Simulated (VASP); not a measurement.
All values below come from LDA (Ceperley-Alder, Perdew-Zunger), VASP's LDA PAW potentials (set 64) (plane waves; VASP).

VASP ran on this input.

INCAR:
```
SYSTEM = Be2C
PREC = Accurate; ENCUT = 520; LREAL = .FALSE.
LASPH = .TRUE.
EDIFF = 1E-7; NELM = 100; ALGO = Normal
ISMEAR = 0; SIGMA = 0.05
ISIF = 2
LWAVE = .FALSE.; LCHARG = .FALSE.
```

File POSCAR:
```
Be2C
1
    0.0000000000     2.1779614481     2.1779614481
    2.1779614481     0.0000000000     2.1779614481
    2.1779614481     2.1779614481     0.0000000000
Be C
2 1
Direct
  0.2500000000   0.2500000000   0.2500000000
  0.7500000000   0.7500000000   0.7500000000
  0.0000000000   0.0000000000   0.0000000000
```

### KPOINTS
```
Automatic mesh
0
Gamma
9 9 9
0 0 0
```

POTCAR, in this order: Be C (LDA.64 set). Program: vasp_std.

What VASP printed:

### OSZICAR
```
       N       E                     dE             d eps       ncg     rms          rms(c)
DAV:   1    -0.192230569872E+01   -0.19223E+01   -0.40782E+03   568   0.910E+02
DAV:   2    -0.203504906732E+02   -0.18428E+02   -0.17811E+02   880   0.104E+02
DAV:   3    -0.205514831835E+02   -0.20099E+00   -0.20099E+00   632   0.131E+01
DAV:   4    -0.205521743062E+02   -0.69112E-03   -0.69112E-03   872   0.725E-01
DAV:   5    -0.205521749271E+02   -0.62091E-06   -0.62091E-06   624   0.131E-02    0.541E+00
DAV:   6    -0.194703880963E+02    0.10818E+01   -0.46139E+00   584   0.119E+01    0.209E+00
DAV:   7    -0.194079312005E+02    0.62457E-01   -0.12916E-01   800   0.272E+00    0.122E+00
DAV:   8    -0.193880040279E+02    0.19927E-01   -0.14236E-02   568   0.108E+00    0.148E-01
DAV:   9    -0.193880031866E+02    0.84131E-06   -0.85111E-05   856   0.902E-02    0.106E-01
DAV:  10    -0.193880087211E+02   -0.55346E-05   -0.36837E-05   688   0.445E-02    0.969E-03
DAV:  11    -0.193880080535E+02    0.66760E-06   -0.13959E-06   656   0.864E-03    0.577E-03
DAV:  12    -0.193880078424E+02    0.21110E-06   -0.21007E-06   624   0.864E-03    0.937E-04
DAV:  13    -0.193880078374E+02    0.49964E-08   -0.41739E-08   336   0.168E-03
   1 F= -.19388008E+02 E0= -.19388008E+02  d E =-.578195E-13
```

File OUTCAR:
```
------------------------ aborting loop because EDIFF is reached ----------------------------------------
  FORCE on cell =-STRESS in cart. coord.  units (eV):
  Direction    XX          YY          ZZ          XY          YZ          ZX
  --------------------------------------------------------------------------------------
  Total       -1.4600907     -1.4600907     -1.4600907      0.0000000     -0.0000000      0.0000000
  in kB     -113.2165372   -113.2165372   -113.2165372      0.0000000     -0.0000000      0.0000000
  external PRESSURE =    -113.2165372 kB  Pullay stress =       0.0000000 kB
  volume of cell :       20.66
      direct lattice vectors                 reciprocal lattice vectors
     0.000000000  2.177961448  2.177961448    -0.229572475  0.229572475  0.229572475
     2.177961448  0.000000000  2.177961448     0.229572475 -0.229572475  0.229572475
     2.177961448  2.177961448  0.000000000     0.229572475  0.229572475 -0.229572475
  FREE ENERGIE OF THE ION-ELECTRON SYSTEM (eV)
  ---------------------------------------------------
  free  energy   TOTEN  =       -19.3880078374 eV

  energy  without entropy=      -19.3880078374  energy(sigma->0) =      -19.38800784
```
(Selected blocks of OUTCAR.)

The compound is Be2C in the antifluorite structure. This cell is one point of a volume scan, at 1.06 of the reference volume.
